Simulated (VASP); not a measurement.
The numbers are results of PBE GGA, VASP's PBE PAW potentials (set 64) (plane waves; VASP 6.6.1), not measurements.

A VASP calculation is set up with these files.

**POSCAR**
```
CsH
1
    3.8434697825     0.0000000000    -0.0000000000
   -0.0000000000     3.8434697825    -0.0000000000
   -0.0000000000     0.0000000000     3.8434697825
Cs H
1 1
Direct
  0.0000000000   0.0000000000   0.0000000000
  0.5000000000   0.5000000000   0.5000000000
```

**KPOINTS**
```
Automatic mesh
0
Gamma
 6 6 6
0 0 0
```

INCAR:
```
# general
SYSTEM   =  CsH
PREC     =  Accurate
ENCUT    =  400
LREAL    =  .FALSE.
LASPH    =  .TRUE.

# electronic loop
EDIFF    =  1E-6
NELM     =  100
ALGO     =  Normal
LMAXMIX  =  4

# smearing
ISMEAR   =  0
SIGMA    =  0.05

# functional
GGA      =  PE

# output
LWAVE    =  .FALSE.
LCHARG   =  .TRUE.
```

POTCAR, in this order: Cs_sv H (PBE.64 set). Program: vasp_std.

Output of the run:

OSZICAR:
```
       N       E                     dE             d eps       ncg     rms          rms(c)
DAV:   1     0.400467475819E+02    0.40047E+02   -0.37892E+03   360   0.754E+02
DAV:   2    -0.275029595641E+01   -0.42797E+02   -0.40618E+02   439   0.126E+02
DAV:   3    -0.518642543108E+01   -0.24361E+01   -0.24347E+01   430   0.358E+01
DAV:   4    -0.520030804893E+01   -0.13883E-01   -0.13882E-01   526   0.303E+00
DAV:   5    -0.520031981186E+01   -0.11763E-04   -0.11763E-04   447   0.662E-02    0.349E+00
DAV:   6    -0.456816321026E+01    0.63216E+00   -0.85014E-01   388   0.371E+00    0.144E+00
DAV:   7    -0.443625696648E+01    0.13191E+00   -0.82305E-01   395   0.349E+00    0.601E-01
DAV:   8    -0.445178991684E+01   -0.15533E-01   -0.65203E-02   380   0.116E+00    0.311E-01
DAV:   9    -0.444555600771E+01    0.62339E-02   -0.18360E-02   383   0.570E-01    0.566E-02
DAV:  10    -0.444564347841E+01   -0.87471E-04   -0.18643E-03   401   0.191E-01    0.148E-02
DAV:  11    -0.444564666660E+01   -0.31882E-05   -0.23216E-05   407   0.309E-02    0.102E-02
DAV:  12    -0.444564440503E+01    0.22616E-05   -0.12472E-05   430   0.176E-02    0.167E-03
DAV:  13    -0.444564485425E+01   -0.44923E-06   -0.54098E-07   264   0.469E-03
   1 F= -.44456449E+01 E0= -.44456449E+01  d E =-.224914E-19
```

**OUTCAR**
```
------------------------ aborting loop because EDIFF is reached ----------------------------------------
  FORCE on cell =-STRESS in cart. coord.  units (eV):
  Direction    XX          YY          ZZ          XY          YZ          ZX
  --------------------------------------------------------------------------------------
  Total        0.0138395      0.0138395      0.0138395      0.0000000      0.0000000     -0.0000000
  in kB        0.3905364      0.3905364      0.3905364      0.0000000      0.0000000     -0.0000000
  external PRESSURE =       0.3905364 kB  Pullay stress =       0.0000000 kB
  volume of cell :       56.78
      direct lattice vectors                 reciprocal lattice vectors
     3.843469783  0.000000000  0.000000000     0.260181569  0.000000000  0.000000000
     0.000000000  3.843469783  0.000000000     0.000000000  0.260181569  0.000000000
     0.000000000  0.000000000  3.843469783     0.000000000  0.000000000  0.260181569
 POSITION                                       TOTAL-FORCE (eV/Angst)
 -----------------------------------------------------------------------------------
      0.00000      0.00000      0.00000         0.000000      0.000000      0.000000
      1.92173      1.92173      1.92173         0.000000      0.000000      0.000000
 -----------------------------------------------------------------------------------
    total drift:                                0.000000      0.000000      0.000000
  FREE ENERGIE OF THE ION-ELECTRON SYSTEM (eV)
  ---------------------------------------------------
  free  energy   TOTEN  =        -4.4456448543 eV

  energy  without entropy=       -4.4456448543  energy(sigma->0) =       -4.44564485
```
(Selected blocks of OUTCAR.)

The structure comes from a computed database's CsH entry (Pm-3m); how it stands against other phases isn't given here. It was relaxed first.
